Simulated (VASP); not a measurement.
Computed with HSE06 screened hybrid, VASP's PBE PAW potentials (set 64) (plane waves; VASP).

A VASP calculation is set up with these files.

### KPOINTS
```
K-points
0
Gamma
 3 3 3
```

File POSCAR:
```
CsSnBr3
1
    5.9114140000     0.0000000000     0.0000000000
    0.0000000000     5.9114140000     0.0000000000
    0.0000000000     0.0000000000     5.9114140000
Cs Sn Br
1 1 3
Direct
  0.0000000000   0.0000000000   0.0000000000
  0.5000000000   0.5000000000   0.5000000000
  0.5000000000   0.0000000000   0.5000000000
  0.0000000000   0.5000000000   0.5000000000
  0.5000000000   0.5000000000   0.0000000000
```

INCAR:
```
LASPH = .True.   # aspherical one-centre terms
LHFCALC = .True.
ISYM = 3
ALGO = Normal
LREAL = .False.   # projection in real space or not
SIGMA = 0.01   # width (eV)
EDIFF = 1E-6   # SCF stop (eV)
LWAVE = .False.
ISMEAR = 0
LCHARG = .False.
GGA = PE
ISIF = 2   # forces and stress, cell fixed
NELM = 100
ENCUT = 300   # plane-wave cut-off (eV)
AEXX = 0.25
PREC = Accurate
PRECFOCK = Fast
LMAXMIX = 4   # l cut-off of mixed one-centre charges
SYSTEM = CsSnBr3
HFSCREEN = 0.2
```

POTCAR, in this order: Cs_sv Sn_d Br (PBE.64 set). Program: vasp_std.

Output

File OSZICAR:
```
       N       E                     dE             d eps       ncg     rms          rms(c)
DAV:   1    -0.373074508859E+04   -0.37307E+04   -0.15261E+04   216   0.115E+03
DAV:   2    -0.404042261567E+04   -0.30968E+03   -0.30247E+03   254   0.285E+02
DAV:   3    -0.408228090949E+04   -0.41858E+02   -0.41639E+02   230   0.124E+02
DAV:   4    -0.408375497964E+04   -0.14741E+01   -0.14706E+01   264   0.284E+01
DAV:   5    -0.195311114849E+02    0.40642E+04   -0.16106E+01   248   0.347E+01    0.575E+00
DAV:   6    -0.189667898947E+02    0.56432E+00   -0.23679E+00   222   0.822E+00    0.303E+00
DAV:   7    -0.189755266542E+02   -0.87368E-02   -0.62683E-01   262   0.336E+00    0.194E+00
DAV:   8    -0.189854419936E+02   -0.99153E-02   -0.48473E-02   254   0.103E+00    0.118E+00
DAV:   9    -0.189833287130E+02    0.21133E-02   -0.52551E-03   246   0.439E-01    0.649E-01
DAV:  10    -0.189830666242E+02    0.26209E-03   -0.23736E-03   230   0.275E-01    0.344E-01
DAV:  11    -0.189833073694E+02   -0.24075E-03   -0.73344E-04   244   0.157E-01    0.189E-01
DAV:  12    -0.189834841663E+02   -0.17680E-03   -0.23892E-04   238   0.940E-02    0.111E-01
DAV:  13    -0.189835880953E+02   -0.10393E-03   -0.11411E-04   236   0.615E-02    0.684E-02
DAV:  14    -0.189836469768E+02   -0.58882E-04   -0.54667E-05   228   0.407E-02    0.435E-02
DAV:  15    -0.189836783550E+02   -0.31378E-04   -0.25401E-05   226   0.271E-02    0.282E-02
DAV:  16    -0.189836941230E+02   -0.15768E-04   -0.12326E-05   220   0.183E-02    0.186E-02
DAV:  17    -0.189837020384E+02   -0.79154E-05   -0.61042E-06   202   0.126E-02    0.125E-02
DAV:  18    -0.189837058719E+02   -0.38334E-05   -0.31400E-06   188   0.912E-03    0.850E-03
DAV:  19    -0.189837077255E+02   -0.18537E-05   -0.15120E-06   162   0.626E-03    0.581E-03
DAV:  20    -0.189837085768E+02   -0.85122E-06   -0.89998E-07   140   0.461E-03
   1 F= -.18983709E+02 E0= -.18983709E+02  d E =-.377568E-15
```

File OUTCAR:
```
------------------------ aborting loop because EDIFF is reached ----------------------------------------
  FORCE on cell =-STRESS in cart. coord.  units (eV):
  Direction    XX          YY          ZZ          XY          YZ          ZX
  --------------------------------------------------------------------------------------
  Total       -1.2364146     -1.2364146     -1.2364146     -0.0000000      0.0000000     -0.0000000
  in kB       -9.5896022     -9.5896022     -9.5896022     -0.0000000      0.0000000     -0.0000000
  external PRESSURE =      -9.5896022 kB  Pullay stress =       0.0000000 kB
  volume of cell :      206.57
      direct lattice vectors                 reciprocal lattice vectors
     5.911414000  0.000000000  0.000000000     0.169164264  0.000000000  0.000000000
     0.000000000  5.911414000  0.000000000     0.000000000  0.169164264  0.000000000
     0.000000000  0.000000000  5.911414000     0.000000000  0.000000000  0.169164264
  FREE ENERGIE OF THE ION-ELECTRON SYSTEM (eV)
  ---------------------------------------------------
  free  energy   TOTEN  =       -18.9837085768 eV

  energy  without entropy=      -18.9837085768  energy(sigma->0) =      -18.98370858

  exchange ACFDT corr.  =         0.00000000  see jH, gK, PRB 81, 115126
```
(Selected blocks of OUTCAR.)

At this cut-off the stress carries a Pulay error, which pulls relaxed volumes low.

The structure comes from a computed database's CsSnBr3 entry; how it stands against other phases isn't given here. The cell was not relaxed at this level.
